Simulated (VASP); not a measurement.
A convergence study with VASP on Ni3Si (L1_2): one setting is varied, all else stays as given below, so the limit is that of these other settings. The cell's lengths are 1 % over those of the tabulated start and one atom is moved, so it is off equilibrium.

```xyz
4
Lattice="3.5451 0.0000 0.0000 0.0000 3.5451 0.0000 0.0000 0.0000 3.5451" Properties=species:S:1:pos:R:3 pbc="T T T"
Si     0.0000     0.0000     0.0000
Ni     0.0000     1.7726     1.7726
Ni     1.7726     0.0000     1.7726
Ni     1.8331     1.7726     0.0000
```

All values below come from PBE GGA, VASP's PBE PAW potentials (set 64) (plane waves; VASP). The tightest run used: 1000 eV cut-off, 10×10×10 Γ-centred mesh, first-order Methfessel-Paxton smearing of 0.10 eV, potentials Si Ni.

Task: The settings run are ENCUT = 150; ENCUT = 200; ENCUT = 250; ENCUT = 300; ENCUT = 350; ENCUT = 400; ENCUT = 450; ENCUT = 500; ENCUT = 550; ENCUT = 600; ENCUT = 650; ENCUT = 700; ENCUT = 750; ENCUT = 800; ENCUT = 850; ENCUT = 1000. From which on does the energy per atom stay within 0.002 eV/atom of the tightest run?

Result: From ENCUT = 400 on: it is off by 0.0012 there and by no more than 0.002 in any finer run, while ENCUT = 350 is off by 0.0042.
```tsv
setting	E (eV/atom)	pressure (GPa)	largest force (eV/Å)	plane waves	difference judged (eV/atom)
ENCUT = 150	-1.5111	-530.73	0.305	196	4.3978
ENCUT = 200	-5.5600	-91.56	0.381	300	0.3490
ENCUT = 250	-5.8832	-16.19	0.441	432	0.0257
ENCUT = 300	-5.9147	-6.48	0.456	552	0.0058
ENCUT = 350	-5.9131	-6.63	0.455	691	0.0042
ENCUT = 400	-5.9101	-6.70	0.455	840	0.0012
ENCUT = 450	-5.9092	-6.40	0.454	992	0.0002
ENCUT = 500	-5.9092	-6.25	0.454	1145	0.0003
ENCUT = 550	-5.9092	-6.27	0.454	1332	0.0002
ENCUT = 600	-5.9090	-6.31	0.454	1504	0.0001
ENCUT = 650	-5.9090	-6.30	0.454	1743	0.0000
ENCUT = 700	-5.9090	-6.26	0.454	1888	0.0001
ENCUT = 750	-5.9090	-6.24	0.454	2103	0.0001
ENCUT = 800	-5.9090	-6.24	0.454	2320	0.0001
ENCUT = 850	-5.9090	-6.25	0.454	2523	0.0000
ENCUT = 1000	-5.9089	-6.24	0.454	3222	0.0000
```

Left out are rungs that failed or repeat a setting and relaxations that didn't move; long series are thinned to 24 rows.

The compound is Ni3Si in the L1_2 structure. The cell was not relaxed at this level, it is distorted from the ideal structure. The run is not spin-polarised, so no magnetic state was tried.
